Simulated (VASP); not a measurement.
Level of theory: SCAN meta-GGA, VASP's PBE PAW potentials (set 64) (plane waves; VASP 6.6.1).

The input files of a VASP run:

### POSCAR
```
As
1.0
  3.6028233213  -1.8488729057  -0.0051251371
  3.6028233213   1.8488729057  -0.0051251371
  2.6583836374   0.0000000000   3.0547811574
As
2
direct
  0.2267758171   0.2267758171   0.2267758171
  0.7732241829   0.7732241829   0.7732241829
```

INCAR:
```
ISIF = 4
ENCUT = 520
LREAL = .FALSE.   ! projection in real space or not
LMAXMIX = 4   ! l cut-off of mixed one-centre charges
NELM = 100
ISMEAR = 1   ! Methfessel-Paxton
EDIFFG = -0.01
NSW = 30
PREC = Accurate
SYSTEM = As
SIGMA = 0.1   ! width (eV)
LMIXTAU = .TRUE.
ALGO = Normal
LWAVE = .FALSE.
EDIFF = 1E-7   ! SCF stop (eV)
METAGGA = SCAN
LCHARG = .FALSE.
LASPH = .TRUE.   ! aspherical one-centre terms
IBRION = 2   ! conjugate gradients
```

### KPOINTS
```
Automatic mesh
0
Gamma
12 12 12
0 0 0
```

POTCAR, in this order: As (PBE.64 set). Program: vasp_std.

Output

OSZICAR:
```
...
DAV:   9    -0.403293074464E+02   -0.42615E-02   -0.43918E-03  3833   0.107E+00    0.275E-01
DAV:  10    -0.403412188203E+02   -0.11911E-01   -0.23691E-03  3433   0.765E-01    0.200E-01
DAV:  11    -0.403442883498E+02   -0.30695E-02   -0.76796E-02  3402   0.435E+00    0.816E-02
DAV:  12    -0.403445220253E+02   -0.23368E-03   -0.15456E-03  3686   0.429E-01    0.716E-02
DAV:  13    -0.403446067894E+02   -0.84764E-04   -0.97362E-06  4575   0.400E-02    0.703E-02
DAV:  14    -0.403453558001E+02   -0.74901E-03   -0.20397E-03  3406   0.630E-01    0.433E-02
DAV:  15    -0.403453338589E+02    0.21941E-04   -0.43789E-04  3486   0.300E-01    0.345E-02
DAV:  16    -0.403452730087E+02    0.60850E-04   -0.24751E-04  3420   0.240E-01    0.322E-02
DAV:  17    -0.403453428392E+02   -0.69830E-04   -0.13201E-04  3412   0.160E-01    0.138E-02
DAV:  18    -0.403453344226E+02    0.84166E-05   -0.81970E-05  3410   0.145E-01    0.571E-03
DAV:  19    -0.403453364173E+02   -0.19947E-05   -0.16393E-05  3420   0.685E-02    0.340E-03
DAV:  20    -0.403453413750E+02   -0.49578E-05   -0.30549E-06  3510   0.270E-02    0.186E-03
DAV:  21    -0.403453443626E+02   -0.29876E-05   -0.20675E-06  3447   0.204E-02    0.706E-04
DAV:  22    -0.403453442468E+02    0.11585E-06   -0.38431E-07  3472   0.947E-03    0.368E-04
DAV:  23    -0.403453447507E+02   -0.50393E-06   -0.38335E-08  1715   0.300E-03    0.438E-04
DAV:  24    -0.403453441850E+02    0.56574E-06   -0.42997E-08  1712   0.285E-03    0.188E-04
DAV:  25    -0.403453440983E+02    0.86700E-07   -0.93093E-09  1708   0.132E-03
   1 F= -.40345344E+02 E0= -.40345329E+02  d E =-.403453E+02
       N       E                     dE             d eps       ncg     rms          rms(c)
DAV:   1    -0.403624457137E+02   -0.17102E-01   -0.93817E-01  3432   0.638E+00    0.262E-01
DAV:   2    -0.403630499370E+02   -0.60422E-03   -0.44078E-02  3694   0.218E+00    0.134E-01
DAV:   3    -0.403632827869E+02   -0.23285E-03   -0.24473E-03  3813   0.624E-01    0.523E-02
DAV:   4    -0.403630462903E+02    0.23650E-03   -0.14343E-03  3482   0.407E-01    0.314E-02
DAV:   5    -0.403630664052E+02   -0.20115E-04   -0.36737E-04  3421   0.224E-01    0.120E-02
DAV:   6    -0.403630528739E+02    0.13531E-04   -0.16016E-04  3430   0.147E-01    0.784E-03
DAV:   7    -0.403630315233E+02    0.21351E-04   -0.56747E-05  3418   0.950E-02    0.143E-03
DAV:   8    -0.403630306752E+02    0.84805E-06   -0.79793E-06  3495   0.399E-02    0.868E-04
DAV:   9    -0.403630313008E+02   -0.62555E-06   -0.82515E-07  3687   0.130E-02    0.373E-04
DAV:  10    -0.403630312575E+02    0.43335E-07   -0.31047E-07  3438   0.865E-03
   2 F= -.40363031E+02 E0= -.40363037E+02  d E =-.176872E-01
       N       E                     dE             d eps       ncg     rms          rms(c)
DAV:   1    -0.403649702940E+02   -0.19390E-02   -0.28073E-01  3435   0.350E+00    0.143E-01
DAV:   2    -0.403651779750E+02   -0.20768E-03   -0.13372E-02  3704   0.122E+00    0.698E-02
DAV:   3    -0.403652408190E+02   -0.62844E-04   -0.79844E-04  3757   0.364E-01    0.269E-02
DAV:   4    -0.403651443737E+02    0.96445E-04   -0.53664E-04  3471   0.249E-01    0.178E-02
DAV:   5    -0.403651358920E+02    0.84817E-05   -0.11018E-04  3434   0.118E-01    0.641E-03
DAV:   6    -0.403651274056E+02    0.84864E-05   -0.41203E-05  3460   0.734E-02    0.381E-03
DAV:   7    -0.403651197186E+02    0.76870E-05   -0.11966E-05  3442   0.445E-02    0.723E-04
DAV:   8    -0.403651201482E+02   -0.42959E-06   -0.24917E-06  3467   0.222E-02    0.457E-04
DAV:   9    -0.403651199744E+02    0.17371E-06   -0.48404E-07  3549   0.101E-02    0.284E-04
DAV:  10    -0.403651199128E+02    0.61605E-07   -0.61220E-08  1726   0.384E-03
   3 F= -.40365120E+02 E0= -.40365125E+02  d E =-.197758E-01
       N       E                     dE             d eps       ncg     rms          rms(c)
DAV:   1    -0.403710910258E+02   -0.59711E-02   -0.26326E-01  3476   0.314E+00    0.235E-01
DAV:   2    -0.403702847225E+02    0.80630E-03   -0.95618E-03  3599   0.866E-01    0.127E-01
DAV:   3    -0.403703692652E+02   -0.84543E-04   -0.75675E-03  3603   0.116E+00    0.273E-02
DAV:   4    -0.403702189427E+02    0.15032E-03   -0.21078E-03  3473   0.593E-01    0.240E-02
DAV:   5    -0.403700705761E+02    0.14837E-03   -0.28073E-04  3455   0.190E-01    0.135E-02
DAV:   6    -0.403700741311E+02   -0.35550E-05   -0.97207E-05  3483   0.149E-01    0.455E-03
DAV:   7    -0.403700795057E+02   -0.53746E-05   -0.39717E-05  3447   0.903E-02    0.396E-03
DAV:   8    -0.403700706164E+02    0.88893E-05   -0.10286E-05  3439   0.471E-02    0.254E-03
DAV:   9    -0.403700681934E+02    0.24230E-05   -0.86700E-06  3566   0.278E-02    0.871E-04
DAV:  10    -0.403700682664E+02   -0.72983E-07   -0.11012E-06  3460   0.148E-02    0.831E-04
DAV:  11    -0.403700683801E+02   -0.11369E-06   -0.27938E-08  1829   0.256E-03    0.575E-04
DAV:  12    -0.403700685023E+02   -0.12223E-06   -0.17345E-07  2256   0.427E-03    0.255E-04
DAV:  13    -0.403700683840E+02    0.11828E-06   -0.35115E-08  1705   0.322E-03    0.158E-04
DAV:  14    -0.403700683640E+02    0.20067E-07   -0.15059E-09  1704   0.493E-04
   4 F= -.40370068E+02 E0= -.40370045E+02  d E =-.494845E-02
       N       E                     dE             d eps       ncg     rms          rms(c)
DAV:   1    -0.403710560085E+02   -0.98762E-03   -0.73540E-02  3476   0.166E+00    0.125E-01
DAV:   2    -0.403708546240E+02    0.20138E-03   -0.26460E-03  3606   0.459E-01    0.673E-02
DAV:   3    -0.403708750962E+02   -0.20472E-04   -0.21638E-03  3597   0.624E-01    0.141E-02
DAV:   4    -0.403708292071E+02    0.45889E-04   -0.63799E-04  3467   0.328E-01    0.127E-02
DAV:   5    -0.403707818004E+02    0.47407E-04   -0.78510E-05  3467   0.101E-01    0.713E-03
DAV:   6    -0.403707799046E+02    0.18958E-05   -0.27329E-05  3483   0.794E-02    0.236E-03
DAV:   7    -0.403707805044E+02   -0.59981E-06   -0.11642E-05  3422   0.478E-02    0.197E-03
DAV:   8    -0.403707780411E+02    0.24633E-05   -0.25935E-06  3452   0.237E-02    0.134E-03
DAV:   9    -0.403707772292E+02    0.81192E-06   -0.27523E-06  3494   0.156E-02    0.535E-04
DAV:  10    -0.403707772869E+02   -0.57721E-07   -0.28526E-07  3453   0.707E-03
   5 F= -.40370777E+02 E0= -.40370783E+02  d E =-.565737E-02
       N       E                     dE             d eps       ncg     rms          rms(c)
DAV:   1    -0.403707765400E+02    0.68916E-06   -0.24685E-04  3476   0.962E-02    0.740E-03
DAV:   2    -0.403707761434E+02    0.39655E-06   -0.88260E-06  3606   0.262E-02    0.391E-03
DAV:   3    -0.403707761701E+02   -0.26653E-07   -0.67748E-06  3624   0.351E-02    0.863E-04
DAV:   4    -0.403707757748E+02    0.39528E-06   -0.14911E-06  3479   0.166E-02    0.682E-04
DAV:   5    -0.403707754320E+02    0.34281E-06   -0.48677E-07  3415   0.818E-03    0.317E-04
DAV:   6    -0.403707752418E+02    0.19019E-06   -0.73255E-08  1735   0.316E-03    0.129E-04
DAV:   7    -0.403707751321E+02    0.10975E-06   -0.25605E-08  1704   0.198E-03    0.109E-04
DAV:   8    -0.403707751353E+02   -0.32700E-08   -0.10835E-08  1702   0.128E-03
   6 F= -.40370775E+02 E0= -.40370782E+02  d E =-.565522E-02
       N       E                     dE             d eps       ncg     rms          rms(c)
DAV:   1    -0.403708000243E+02   -0.24892E-04   -0.20471E-03  3433   0.303E-01    0.118E-02
DAV:   2    -0.403708051055E+02   -0.50812E-05   -0.96635E-05  3748   0.106E-01    0.560E-03
DAV:   3    -0.403708085643E+02   -0.34588E-05   -0.68223E-06  3659   0.342E-02    0.218E-03
DAV:   4    -0.403708100456E+02   -0.14812E-05   -0.61506E-06  3426   0.270E-02    0.161E-03
DAV:   5    -0.403708104728E+02   -0.42722E-06   -0.13937E-06  3411   0.128E-02    0.501E-04
DAV:   6    -0.403708114350E+02   -0.96220E-06   -0.27629E-07  3456   0.597E-03    0.288E-04
DAV:   7    -0.403708115891E+02   -0.15410E-06   -0.87908E-08  1729   0.389E-03    0.117E-04
DAV:   8    -0.403708116413E+02   -0.52254E-07   -0.60145E-09  1707   0.924E-04
   7 F= -.40370812E+02 E0= -.40370819E+02  d E =-.365060E-04
```

File OUTCAR:
```
------------------------ aborting loop because EDIFF is reached ----------------------------------------
  FORCE on cell =-STRESS in cart. coord.  units (eV):
  Direction    XX          YY          ZZ          XY          YZ          ZX
  --------------------------------------------------------------------------------------
  Total        0.6016357      0.5934311      0.5942126      0.0000000      0.0000000      0.0025323
  in kB       23.6562953     23.3336918     23.3644227      0.0000000      0.0000000      0.0995696
  external PRESSURE =      23.4514699 kB  Pullay stress =       0.0000000 kB
  volume of cell :       40.75
      direct lattice vectors                 reciprocal lattice vectors
     3.501110989 -1.879699671 -0.055144971     0.140965593 -0.265999940 -0.117214890
     3.501110989  1.879699671 -0.055144971     0.140965593  0.265999940 -0.117214890
     2.540924386 -0.000000000  3.055779966     0.005087764  0.000000000  0.323018145
 POSITION                                       TOTAL-FORCE (eV/Angst)
 -----------------------------------------------------------------------------------
      2.19746     -0.00000      0.67824        -0.001907      0.000000     -0.000589
      7.34569     -0.00000      2.26725         0.001907     -0.000000      0.000589
 -----------------------------------------------------------------------------------
    total drift:                                0.000000      0.000000      0.000000
  FREE ENERGIE OF THE ION-ELECTRON SYSTEM (eV)
  ---------------------------------------------------
  free  energy   TOTEN  =       -40.3708116413 eV

  energy  without entropy=      -40.3708331879  energy(sigma->0) =      -40.37081882

 reached required accuracy - stopping structural energy minimisation
```
(Selected blocks of OUTCAR.)

**CONTCAR**
```
As
   1.00000000000000
     3.5011109888002521   -1.8796996713216889   -0.0551449714643192
     3.5011109888002521    1.8796996713216889   -0.0551449714643192
     2.5409243862597375   -0.0000000000000000    3.0557799659125369
  As
     2
Direct
     0.2302653547050031    0.2302653547050031    0.2302653547428644
     0.7697346452949969    0.7697346452949969    0.7697346452571358
```

**OUTCAR**
```
 val. band max:        5.8592829508   @ k =   0.4167   0.3333   0.3333

 cond. band min:       5.9681003856   @ k =   0.4167   0.0833   0.0833


 Fermi energy:         5.9617249988

 k-point     1 :       0.0000    0.0000    0.0000
  band No.  band energies     occupation
      1     -10.0381      2.00000
      2       0.3518      2.00000
      3       3.2714      2.00000
      4       3.6039      2.00000
      5       3.6041      2.00000
      6       8.1328      0.00000
      7       9.2615      0.00000
      8       9.2617      0.00000
      9      12.6773      0.00000

 k-point     2 :       0.0833   -0.0000   -0.0000
  band No.  band energies     occupation
      1      -9.9385      2.00000
      2      -0.1268      2.00000
      3       3.3012      2.00000
      4       3.5571      2.00000
      5       3.7540      2.00000
      6       8.2064      0.00000
      7       9.0491      0.00000
      8       9.0923      0.00000
      9      12.1667      0.00000

 k-point     3 :       0.1667    0.0000    0.0000
  band No.  band energies     occupation
      1      -9.6408      2.00000
      2      -1.2279      2.00000
      3       3.2507      2.00000
      4       3.4401      2.00000
      5       4.1340      2.00000
      6       8.0475      0.00000
      7       8.5564      0.00000
      8       8.5897      0.00000
      9      11.8004      0.00000

 k-point     4 :       0.2500   -0.0000   -0.0000
  band No.  band energies     occupation
      1      -9.1496      2.00000
      2      -2.5561      2.00000
      3       3.2067      2.00000
      4       3.3041      2.00000
      5       4.5095      2.00000
      6       7.4616     -0.00000
      7       7.8281     -0.00000
      8       7.9383     -0.00000
      9      12.3717      0.00000

 k-point     5 :       0.3333    0.0000    0.0000
  band No.  band energies     occupation
      1      -8.4755      2.00000
      2      -3.9127      2.00000
      3       3.1917      2.00000
...
```

The compound is As in the a7 structure. It has no gap here: the sixth band is filled at some k-points and empty at others, and the printed band maximum and minimum are only the mesh levels just below and above the Fermi energy. This cell is one point of a volume scan, at 0.94 of the reference volume. Symmetry was kept, so distortions that lower it aren't found.
